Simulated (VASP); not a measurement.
OSZICAR of a VASP run on Mg2Sn (antifluorite):

**OSZICAR**
```
       N       E                     dE             d eps       ncg     rms          rms(c)
DAV:   1     0.957881932681E+02    0.95788E+02   -0.88065E+03   915   0.158E+03
DAV:   2     0.146215188024E-01   -0.95774E+02   -0.93225E+02   950   0.346E+02
DAV:   3    -0.698181929390E+01   -0.69964E+01   -0.69003E+01  1135   0.854E+01
DAV:   4    -0.714874442041E+01   -0.16693E+00   -0.16688E+00  1080   0.144E+01
DAV:   5    -0.715505106087E+01   -0.63066E-02   -0.63065E-02  1290   0.265E+00    0.441E+00
DAV:   6    -0.689578331880E+01    0.25927E+00   -0.16250E-01  1080   0.245E+00    0.252E+00
DAV:   7    -0.679476022798E+01    0.10102E+00   -0.19545E-01  1010   0.393E+00    0.359E-01
DAV:   8    -0.679457901973E+01    0.18121E-03   -0.79965E-03  1065   0.968E-01    0.144E-01
DAV:   9    -0.679455141144E+01    0.27608E-04   -0.24315E-04  1179   0.175E-01    0.233E-02
DAV:  10    -0.679454340769E+01    0.80038E-05   -0.23208E-05  1123   0.788E-02    0.455E-03
DAV:  11    -0.679454245438E+01    0.95330E-06   -0.93129E-07   796   0.101E-02
   1 F= 0.34380956E+01 E0= 0.34381666E+01  d E =0.343810E+01
```

Which electronic solver shows in the log?

It is blocked Davidson (ALGO = Normal, or the opening steps of other solvers). The INCAR had ALGO = Normal.

Can the final energy be trusted as converged?

Self-consistency was reached. It stopped with EDIFF = 1E-6, NELM = 100, NSW = 40 and EDIFFG = -0.02 after 1 ionic step (PBEsol GGA, plane waves, VASP's PBE PAW potentials (set 64)).

The compound is Mg2Sn in the antifluorite structure. It was relaxed first under an external pressure of 30 GPa, and this run keeps that pressure (PSTRESS = 300, in kbar). The F on the last line is therefore the enthalpy: the energy of the last DAV line plus the pressure–volume term.
